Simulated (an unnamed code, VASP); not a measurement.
# ZrTeSe: VASP beside the unnamed code, part 2 of 3

Aim: how closely do two programs agree when they are given the same cell, functional and k mesh? The cell is taken from a series of runs on this material, whose earlier steps may have relaxed, scaled, displaced or heated it; both programs get it as it stands.

VASP 6.6.1 and the unnamed code.

So far: Set-up; the unnamed code: zone-centre phonons, PBE, pair 1.

## (3) VASP: zone-centre phonons, PBE, pair 1

Level of this step: PBE; plane waves and PAW (Zr_sv, Se, Te) (VASP).

The same cell, functional, mesh and smearing now go to VASP, with its own data sets.

Lines of VASP's logs that name or quote its potential files are left out.

Contents of INCAR:

```
SYSTEM = ZrTeSe
PREC = Accurate
ENCUT = 500
EDIFF = 1E-08
NELM = 120
ISMEAR = 1
SIGMA = 0.2
LREAL = .FALSE.
ALGO = Normal
GGA = PE
NBANDS = 18
LASPH = .TRUE.
LORBIT = 11
LWAVE = .FALSE.
LCHARG = .FALSE.
ISIF = 2
IBRION = 8
GGA_COMPAT = .FALSE.
NELMDL = -8
KPAR = 2
```

Contents of POSCAR:

```
ZrTeSe
1.0
    4.0056521359      0.0000000000      0.0000000000
   -2.0028260680      3.3679577751      0.0000000000
    0.0000000000      0.0000000000     30.0000000000
Zr Se Te
1 1 1
Direct
    0.9992681769      0.9985363538      0.3368132039
    0.3362040491      0.6724080982      0.3850943311
    0.6645277740      0.3290555480      0.2747591317
```

Contents of KPOINTS:

```
Automatic mesh
0
Gamma
12 12 1
0 0 0
```

PAW data sets: Zr_sv, Se and Te (PBE family, release 64).

On the command line:

```bash
mpirun -np 2 vasp_std
```

Numbers of over 12 decimals in the logs are rounded to 6 here.

What it wrote:

```text
[banner, memory and clock lines left out]
running    2 mpi-ranks, on    1 nodes
 distrk:  each k-point on    1 cores,    2 groups
 distr:  one band on    1 cores,    1 groups

 POSCAR found type information on POSCAR ZrSeTe
 POSCAR found :  3 types and       3 ions
 LDA part: xc-table for (Slater+PW92), standard interpolation
 POSCAR, INCAR and KPOINTS ok, starting setup
 FFT: planning ... GRIDC
 FFT: planning ... GRID_SOFT
 FFT: planning ... GRID
 WAVECAR not read
 entering main loop
       N       E                     dE             d eps       ncg     rms          rms(c)
DAV:   1     0.164426645027E+03    0.16443E+03   -0.92417E+03  1964   0.909E+02
DAV:   2     0.310157720223E+00   -0.16412E+03   -0.15996E+03  2142   0.203E+02
DAV:   3    -0.189289859641E+02   -0.19239E+02   -0.19178E+02  2782   0.649E+01
DAV:   4    -0.199775278370E+02   -0.10485E+01   -0.10466E+01  2364   0.122E+01
DAV:   5    -0.200049942128E+02   -0.27466E-01   -0.27445E-01  2436   0.226E+00
DAV:   6    -0.200054877582E+02   -0.49355E-03   -0.49342E-03  2280   0.304E-01
DAV:   7    -0.200055013445E+02   -0.13586E-04   -0.13586E-04  2450   0.470E-02
DAV:   8    -0.200055018036E+02   -0.45910E-06   -0.45874E-06  2320   0.756E-03    0.118E+01
DAV:   9    -0.185845159200E+02    0.14210E+01   -0.60913E+00  1730   0.123E+01    0.553E+00
DAV:  10    -0.185236567857E+02    0.60859E-01   -0.79097E-01  1992   0.415E+00    0.225E+00
DAV:  11    -0.185116921296E+02    0.11965E-01   -0.12170E-01  2096   0.183E+00    0.769E-01
DAV:  12    -0.185111645950E+02    0.52753E-03   -0.10602E-02  2232   0.679E-01    0.270E-01
DAV:  13    -0.185103625834E+02    0.80201E-03   -0.16957E-03  2296   0.298E-01    0.955E-02
DAV:  14    -0.185100268046E+02    0.33578E-03   -0.42603E-04  2174   0.110E-01    0.496E-02
[...]
DAV:  24    -0.185103572557E+02   -0.37343E-05   -0.89715E-08  1956   0.878E-04    0.318E-04
DAV:  25    -0.185103593623E+02   -0.21066E-05   -0.38282E-08  1800   0.496E-04    0.190E-04
DAV:  26    -0.185103600360E+02   -0.67366E-06   -0.63892E-09  1736   0.220E-04    0.862E-05
DAV:  27    -0.185103603853E+02   -0.34938E-06   -0.13734E-09  1622   0.142E-04    0.463E-05
DAV:  28    -0.185103604967E+02   -0.11136E-06   -0.13185E-11  1588   0.852E-05    0.170E-05
DAV:  29    -0.185103605182E+02   -0.21525E-07    0.10568E-09  1376   0.288E-05    0.139E-05
DAV:  30    -0.185103605329E+02   -0.14687E-07    0.10433E-09  1280   0.237E-05    0.396E-06
DAV:  31    -0.185103605362E+02   -0.33174E-08    0.11120E-09  1114   0.103E-05
   1 F= -.18510361E+02 E0= -.18511011E+02  d E =0.195231E-02
 Linear response reoptimize wavefunctions to high precision
DAV:   1    -0.185103605378E+02   -0.15675E-08    0.11122E-09  1352   0.604E-06
DAV:   2    -0.185103605378E+02    0.29104E-10    0.11056E-09  1022   0.212E-06
DAV:   3    -0.185103605378E+02   -0.67303E-10    0.11055E-09   966   0.119E-06
 Linear response DOF=           9
 Linear response progress:
  Degree of freedom:   1/  9
       N       E                     dE             d eps       ncg     rms          rms(c)
RMM:   1    -0.720780668266E+00   -0.72078E+00    0.32801E+00  2777   0.154E+01
RMM:   2    -0.670582995213E+00    0.50198E-01   -0.26432E-01  4386   0.311E+00    0.206E-01
RMM:   3    -0.672690103381E+00   -0.21071E-02   -0.37728E-02  4982   0.949E-01    0.860E-02
RMM:   4    -0.675030585827E+00   -0.23405E-02   -0.66612E-03  6516   0.324E-01    0.525E-02
RMM:   5    -0.675534717518E+00   -0.50413E-03   -0.95031E-04  6589   0.120E-01    0.209E-02
RMM:   6    -0.675499375882E+00    0.35342E-04   -0.12492E-04  6947   0.550E-02    0.244E-03
RMM:   7    -0.675473902532E+00    0.25473E-04   -0.44325E-05  7111   0.279E-02    0.201E-03
RMM:   8    -0.675464725554E+00    0.91770E-05   -0.89175E-06  7205   0.168E-02    0.710E-04
RMM:   9    -0.675471656576E+00   -0.69310E-05   -0.35319E-06  7300   0.108E-02    0.326E-04
RMM:  10    -0.675477046603E+00   -0.53900E-05   -0.85367E-07  7260   0.749E-03    0.176E-04
RMM:  11    -0.675478003466E+00   -0.95686E-06    0.75020E-07  7401   0.554E-03    0.161E-04
RMM:  12    -0.675478232202E+00   -0.22874E-06    0.49301E-07  7410   0.425E-03    0.194E-04
[...]
RMM:   8    -0.825457175636E-01   -0.75539E-06   -0.39676E-06  6820   0.327E-03    0.426E-04
RMM:   9    -0.825475708250E-01   -0.18533E-05    0.53946E-06  6853   0.166E-03    0.290E-04
RMM:  10    -0.825480621072E-01   -0.49128E-06   -0.17030E-06  6980   0.894E-04    0.478E-05
RMM:  11    -0.825478145934E-01    0.24751E-06    0.24793E-06  7077   0.495E-04    0.546E-05
RMM:  12    -0.825478063907E-01    0.82027E-08   -0.87229E-07  7151   0.276E-04    0.157E-05
RMM:  13    -0.825478598343E-01   -0.53444E-07    0.60454E-07  7081   0.160E-04    0.749E-06
RMM:  14    -0.825478558439E-01    0.39904E-08   -0.27580E-07  7141   0.910E-05    0.776E-06
RMM:  15    -0.825478854412E-01   -0.29597E-07    0.18296E-07  6969   0.556E-05    0.163E-06
RMM:  16    -0.825478848245E-01    0.61664E-09   -0.87323E-08  7182   0.330E-05    0.165E-06
 first order change of Fermi-energy  -0.86940E-03
 force on displaced ion       2 direction 1 :  -3.905   0.010   0.001
 Linear response progress:
  Degree of freedom:   5/  9
       N       E                     dE             d eps       ncg     rms          rms(c)
[...]
RMM:   7    -0.112913010819E+00    0.16991E-04   -0.76744E-06  3779   0.920E-03    0.140E-03
RMM:   8    -0.112911301835E+00    0.17090E-05    0.20523E-06  3964   0.460E-03    0.594E-04
RMM:   9    -0.112910837035E+00    0.46480E-06    0.35673E-06  3934   0.248E-03    0.268E-04
RMM:  10    -0.112910664074E+00    0.17296E-06    0.67046E-06  3955   0.133E-03    0.149E-04
RMM:  11    -0.112909472013E+00    0.11921E-05    0.13446E-06  3835   0.860E-04    0.120E-04
RMM:  12    -0.112909173806E+00    0.29821E-06    0.21182E-06  3930   0.508E-04    0.590E-05
RMM:  13    -0.112908830902E+00    0.34290E-06    0.22629E-07  3699   0.351E-04    0.244E-05
RMM:  14    -0.112908837901E+00   -0.69993E-08    0.84494E-07  3960   0.189E-04    0.138E-05
RMM:  15    -0.112908853828E+00   -0.15926E-07    0.40942E-07  4024   0.103E-04    0.159E-05
RMM:  16    -0.112908845251E+00    0.85766E-08    0.32348E-07  3898   0.588E-05    0.618E-06
RMM:  17    -0.112908860708E+00   -0.15456E-07    0.11473E-07  3673   0.397E-05    0.321E-06
RMM:  18    -0.112908871162E+00   -0.10455E-07    0.90485E-08  3572   0.301E-05    0.159E-06
RMM:  19    -0.112908873433E+00   -0.22707E-08    0.55294E-08  3834   0.181E-05    0.136E-06
 first order change of Fermi-energy  -0.12630E+01
 force on displaced ion       2 direction 3 :   0.000  -0.183  -6.854
 Linear response progress:
  Degree of freedom:   7/  9
       N       E                     dE             d eps       ncg     rms          rms(c)
RMM:   1    -0.471048253521E-01   -0.47105E-01   -0.82158E-03  6612   0.815E-01
RMM:   2    -0.438613315893E-01    0.32435E-02   -0.60688E-03  5455   0.290E-01    0.674E-02
RMM:   3    -0.439991201353E-01   -0.13779E-03   -0.57151E-04  5575   0.966E-02    0.451E-02
RMM:   4    -0.440992242195E-01   -0.10010E-03   -0.15028E-04  6017   0.408E-02    0.310E-02
RMM:   5    -0.442706885986E-01   -0.17146E-03   -0.44871E-05  5458   0.315E-02    0.457E-03
RMM:   6    -0.442679698934E-01    0.27187E-05   -0.14158E-05  6233   0.113E-02    0.313E-03
RMM:   7    -0.442692901488E-01   -0.13203E-05   -0.86219E-06  6464   0.553E-03    0.800E-04
RMM:   8    -0.442671273528E-01    0.21628E-05   -0.33095E-06  6748   0.245E-03    0.432E-04
RMM:   9    -0.442678705678E-01   -0.74321E-06   -0.19459E-06  6765   0.133E-03    0.247E-04
RMM:  10    -0.442682425548E-01   -0.37199E-06    0.41665E-07  6898   0.721E-04    0.150E-04
RMM:  11    -0.442686041670E-01   -0.36161E-06   -0.32580E-07  6823   0.422E-04    0.349E-05
RMM:  12    -0.442686240104E-01   -0.19843E-07    0.32238E-07  7108   0.235E-04    0.167E-05
RMM:  13    -0.442686434735E-01   -0.19463E-07   -0.18936E-07  7107   0.136E-04    0.133E-05
RMM:  14    -0.442686604373E-01   -0.16964E-07    0.50017E-08  7111   0.815E-05    0.547E-06
RMM:  15    -0.442686731025E-01   -0.12665E-07   -0.71385E-08  7040   0.503E-05    0.344E-06
RMM:  16    -0.442686683482E-01    0.47544E-08    0.82170E-09  6982   0.316E-05    0.378E-06
 first order change of Fermi-energy  -0.10072E-02
 force on displaced ion       3 direction 1 :  -2.354  -0.001   0.001
 Linear response progress:
  Degree of freedom:   8/  9
       N       E                     dE             d eps       ncg     rms          rms(c)
RMM:   1    -0.465393060682E-01   -0.46539E-01   -0.94951E-03  3847   0.816E-01
RMM:   2    -0.433007042701E-01    0.32386E-02   -0.60048E-03  3168   0.290E-01    0.676E-02
RMM:   3    -0.434453237903E-01   -0.14462E-03   -0.59034E-04  3270   0.957E-02    0.447E-02
RMM:   4    -0.435444884063E-01   -0.99165E-04   -0.15587E-04  3531   0.409E-02    0.300E-02
RMM:   5    -0.437083559893E-01   -0.16387E-03   -0.45722E-05  3162   0.309E-02    0.430E-03
RMM:   6    -0.437090728180E-01   -0.71683E-06   -0.13599E-05  3668   0.116E-02    0.318E-03
RMM:   7    -0.437084290292E-01    0.64379E-06   -0.12711E-05  3788   0.588E-03    0.116E-03
RMM:   8    -0.437080367782E-01    0.39225E-06   -0.60166E-06  3999   0.282E-03    0.481E-04
RMM:   9    -0.437081039442E-01   -0.67166E-07   -0.29380E-06  3927   0.158E-03    0.213E-04
RMM:  10    -0.437083546297E-01   -0.25069E-06    0.47419E-07  4083   0.886E-04    0.907E-05
RMM:  11    -0.437084598624E-01   -0.10523E-06   -0.61907E-07  4092   0.508E-04    0.412E-05
RMM:  12    -0.437084706980E-01   -0.10836E-07    0.19262E-07  4106   0.289E-04    0.155E-05
RMM:  13    -0.437085039457E-01   -0.33248E-07   -0.32167E-07  4092   0.172E-04    0.103E-05
RMM:  14    -0.437085099378E-01   -0.59921E-08    0.29180E-08  4104   0.102E-04    0.315E-06
 first order change of Fermi-energy   0.75629E-01
 force on displaced ion       3 direction 2 :   0.000  -2.416  -0.235
 Linear response progress:
  Degree of freedom:   9/  9
       N       E                     dE             d eps       ncg     rms          rms(c)
RMM:   1    -0.809900692873E-01   -0.80990E-01    0.10962E-03  3960   0.842E-01
RMM:   2    -0.767360395586E-01    0.42540E-02   -0.62783E-03  3245   0.304E-01    0.128E-01
RMM:   3    -0.767011772629E-01    0.34862E-04   -0.52060E-04  3196   0.105E-01    0.865E-02
RMM:   4    -0.767451832864E-01   -0.44006E-04   -0.17239E-04  3468   0.488E-02    0.568E-02
RMM:   5    -0.767790349735E-01   -0.33852E-04   -0.56263E-05  3452   0.305E-02    0.263E-02
RMM:   6    -0.768023503752E-01   -0.23315E-04   -0.29747E-05  3356   0.215E-02    0.644E-03
RMM:   7    -0.768006577135E-01    0.16927E-05   -0.87350E-06  3806   0.108E-02    0.247E-03
RMM:   8    -0.767990870205E-01    0.15707E-05   -0.98404E-06  3926   0.501E-03    0.158E-03
RMM:   9    -0.767993989191E-01   -0.31190E-06   -0.65879E-06  3917   0.260E-03    0.103E-03
RMM:  10    -0.768000450918E-01   -0.64617E-06    0.11547E-07  3726   0.190E-03    0.316E-04
RMM:  11    -0.768002189273E-01   -0.17384E-06   -0.26080E-06  3962   0.832E-04    0.128E-04
RMM:  12    -0.768005046972E-01   -0.28577E-06   -0.13442E-07  4025   0.450E-04    0.645E-05
RMM:  13    -0.768010708813E-01   -0.56618E-06   -0.73792E-07  3730   0.303E-04    0.512E-05
RMM:  14    -0.768013044656E-01   -0.23358E-06   -0.32216E-07  3780   0.207E-04    0.661E-05
RMM:  15    -0.768016377170E-01   -0.33325E-06   -0.46490E-07  3521   0.187E-04    0.339E-05
RMM:  16    -0.768016770029E-01   -0.39286E-07   -0.44933E-07  3870   0.875E-05    0.108E-05
RMM:  17    -0.768016993056E-01   -0.22303E-07   -0.22286E-07  3980   0.481E-05    0.566E-06
RMM:  18    -0.768016982186E-01    0.10870E-08   -0.18821E-08  3693   0.316E-05    0.550E-06
 first order change of Fermi-energy  -0.39802E+00
 force on displaced ion       3 direction 3 :   0.000  -0.247  -7.525
 Linear response finished
```

Parts of OUTCAR (step 3):

```text
ion  position               nearest neighbor table
   1  0.999  0.999  0.337-   2 2.69   2 2.70   2 2.70   3 2.92   3 2.95   3 2.95
   2  0.336  0.672  0.385-   1 2.69   1 2.70   1 2.70
   3  0.665  0.329  0.275-   1 2.92   1 2.95   1 2.95

  LATTYP: Found a base centered orthorhombic cell.
 ALAT       =     4.0056521359
 B/A-ratio  =     1.6816027258
 C/A-ratio  =     7.4894171990

 Subroutine GETGRP returns: Found  2 space group operations
 (whereof  2 operations were pure point group operations)

The static configuration has the point symmetry C_1h.

 Found     43 irreducible k-points:

   k-points           NKPTS =     43   k-points in BZ     NKDIM =     43   number of bands    NBANDS=     18

   dimension x,y,z NGX =    30 NGY =   30 NGZ =  224
   dimension x,y,z NGXF=    60 NGYF=   60 NGZF=  448

   ENCUT  =  500.0 eV  36.75 Ry    6.06 a.u.   7.30  7.14 54.70*2*pi/ulx,y,z

   NELECT =      24.0000    total number of electrons

 k-points in reciprocal lattice and weights: Automatic mesh
   0.00000000  0.00000000  0.00000000       0.007
   0.08333333  0.00000000  0.00000000       0.028
   0.16666667  0.00000000  0.00000000       0.028
   0.25000000  0.00000000  0.00000000       0.028
   0.33333333  0.00000000  0.00000000       0.028
   0.41666667 -0.00000000  0.00000000       0.028
   0.50000000  0.00000000  0.00000000       0.014
   0.00000000  0.08333333  0.00000000       0.014
   0.08333333  0.08333333  0.00000000       0.028
[...]
0.16666667  0.41666667  0.00000000       0.014
   0.00000000  0.50000000  0.00000000       0.007

 average (electrostatic) potential at core
       1 -87.6369       2 -60.9199       3 -96.5977

  Total       -1.1587617     -0.2251872      0.0346498      0.0000000      0.0023161     -0.0000000
  in kB       -4.5871567     -0.8914420      0.1371673      0.0000000      0.0091686     -0.0000000
  external PRESSURE =      -1.7804772 kB  Pullay stress =       0.0000000 kB

  energy-cutoff  :      500.00
  volume of cell :      404.73
      direct lattice vectors                 reciprocal lattice vectors
     4.005652136  0.000000000  0.000000000     0.249647240  0.148457918  0.000000000
    -2.002826068  3.367957775  0.000000000     0.000000000  0.296915836  0.000000000
     0.000000000  0.000000000 30.000000000     0.000000000  0.000000000  0.033333333

 POSITION                                       TOTAL-FORCE (eV/Angst)
 -----------------------------------------------------------------------------------
      2.00283      3.36303     10.10440         0.000000     -0.000705     -0.001687
     -0.00000      2.26464     11.55283        -0.000000      0.001000      0.014483
      2.00283      1.10825      8.24277         0.000000     -0.000296     -0.012796
 -----------------------------------------------------------------------------------
    total drift:                                0.000000      0.000131     -0.000147

 Eigenvectors and eigenvalues of the dynamical matrix
 ----------------------------------------------------

   1 f  =    6.849995 THz    43.039787 2PiTHz  228.491232 cm-1    28.329289 meV
             X         Y         Z           dx          dy          dz
      2.002826  3.363028 10.104396    -0.000000    0.042664    0.817722
     -0.000000  2.264642 11.552830     0.000000   -0.029906   -0.478894
      2.002826  1.108245  8.242774     0.000000   -0.012755   -0.314823

   2 f  =    4.550324 THz    28.590530 2PiTHz  151.782478 cm-1    18.818620 meV
             X         Y         Z           dx          dy          dz
      2.002826  3.363028 10.104396    -0.000000    0.005096   -0.152392
     -0.000000  2.264642 11.552830     0.000000   -0.054821   -0.708315
      2.002826  1.108245  8.242774    -0.000000    0.038374    0.685976

   3 f  =    4.158406 THz    26.128032 2PiTHz  138.709477 cm-1    17.197776 meV
             X         Y         Z           dx          dy          dz
      2.002826  3.363028 10.104396    -0.000000    0.524270   -0.027943
     -0.000000  2.264642 11.552830     0.000000   -0.823748    0.061007
      2.002826  1.108245  8.242774    -0.000000    0.203679   -0.024334

   4 f  =    4.144617 THz    26.041396 2PiTHz  138.249540 cm-1    17.140751 meV
             X         Y         Z           dx          dy          dz
      2.002826  3.363028 10.104396    -0.528533   -0.000000    0.000000
     -0.000000  2.264642 11.552830     0.825129    0.000000   -0.000000
      2.002826  1.108245  8.242774    -0.199537   -0.000000    0.000000

   5 f  =    2.705197 THz    16.997253 2PiTHz   90.235651 cm-1    11.187790 meV
             X         Y         Z           dx          dy          dz
      2.002826  3.363028 10.104396     0.000000   -0.644896    0.030321
     -0.000000  2.264642 11.552830     0.000000   -0.229684    0.012229
      2.002826  1.108245  8.242774    -0.000000    0.727370   -0.034891

   6 f  =    2.674027 THz    16.801406 2PiTHz   89.195933 cm-1    11.058881 meV
             X         Y         Z           dx          dy          dz
      2.002826  3.363028 10.104396     0.640797    0.000000   -0.000000
     -0.000000  2.264642 11.552830     0.233612    0.000000   -0.000000
      2.002826  1.108245  8.242774    -0.731303   -0.000000    0.000000

   7 f/i=    0.000723 THz     0.004543 2PiTHz    0.024119 cm-1     0.002990 meV
             X         Y         Z           dx          dy          dz
      2.002826  3.363028 10.104396     0.000000   -0.074705    0.548470
     -0.000000  2.264642 11.552830     0.000000   -0.069404    0.510177
      2.002826  1.108245  8.242774     0.000000   -0.088478    0.648593

   8 f/i=    0.004126 THz     0.025926 2PiTHz    0.137639 cm-1     0.017065 meV
             X         Y         Z           dx          dy          dz
      2.002826  3.363028 10.104396     0.000000   -0.549384   -0.074750
     -0.000000  2.264642 11.552830     0.000000   -0.509870   -0.069270
      2.002826  1.108245  8.242774     0.000000   -0.648062   -0.088545

   9 f/i=    0.012336 THz     0.077512 2PiTHz    0.411497 cm-1     0.051019 meV
             X         Y         Z           dx          dy          dz
      2.002826  3.363028 10.104396     0.556806    0.000000   -0.000000
     -0.000000  2.264642 11.552830     0.514380    0.000000   -0.000000
      2.002826  1.108245  8.242774     0.652212    0.000000   -0.000000

 ELASTIC MODULI CONTR FROM IONIC RELAXATION (kBar)
 Direction    XX          YY          ZZ          XY          YZ          ZX
 --------------------------------------------------------------------------------
 XX         -76.9542    -45.9037   -104.9359      0.0000     35.1564     -0.0000
 YY         -45.9037    -80.9961   -106.0827      0.0000    -44.6810      0.0000
 ZZ        -104.9359   -106.0827   -185.5644      0.0000     -4.5348      0.0000
 XY           0.0000      0.0000      0.0000    -15.9113      0.0000     37.4045
 YZ          35.1564    -44.6810     -4.5348      0.0000   -112.8890      0.0000
 ZX          -0.0000      0.0000      0.0000     37.4045      0.0000    -90.2999
 --------------------------------------------------------------------------------
```

Energies printed during the response cycles are not total energies of the cell.

## (4) Comparison

Known differences besides the potentials themselves: the unnamed code cuts the interaction across the vacuum, VASP repeats the sheet without a dipole correction; the data sets hold 44 valence electrons in the unnamed code (on its PAW soft_1 files) and 24 in VASP; the cutoff is 420 eV in the unnamed code and 500 eV in VASP. Total energies have different zeros and are not compared.

Compared:

```
             quantity  unnamed  VASP  difference
optical mode 1 (cm⁻¹)    89.4   89.2     +0.20 %
optical mode 2 (cm⁻¹)    90.1   90.2     -0.11 %
optical mode 3 (cm⁻¹)   137.9  138.2     -0.27 %
optical mode 4 (cm⁻¹)   138.1  138.7     -0.45 %
optical mode 5 (cm⁻¹)   151.6  151.8     -0.14 %
optical mode 6 (cm⁻¹)   228.5  228.5     +0.02 %
```

Modes are paired by rising frequency, not by their patterns, so a pair may set unlike modes beside each other; they are those without the splitting of longitudinal modes. Where the cell holds vacuum, a pressure given here is an average over it and none of the material.

(Part 2 of 3 ends here.)

[Lines on the potential files, build, host, timing and source positions are cut from VASP's logs without a mark.]

[Logs are printed without paths, hosts, clocks, repeated set-up lines and the standing remarks that a program may print on its own settings, such as how far it seeks lower states.]

[Hosts, paths, dates, database ids (printed as entryN), source tags and the programs' standing remarks are cut or masked in the printed files.]

[VASP runs that did not converge can be left out without a line of their own.]
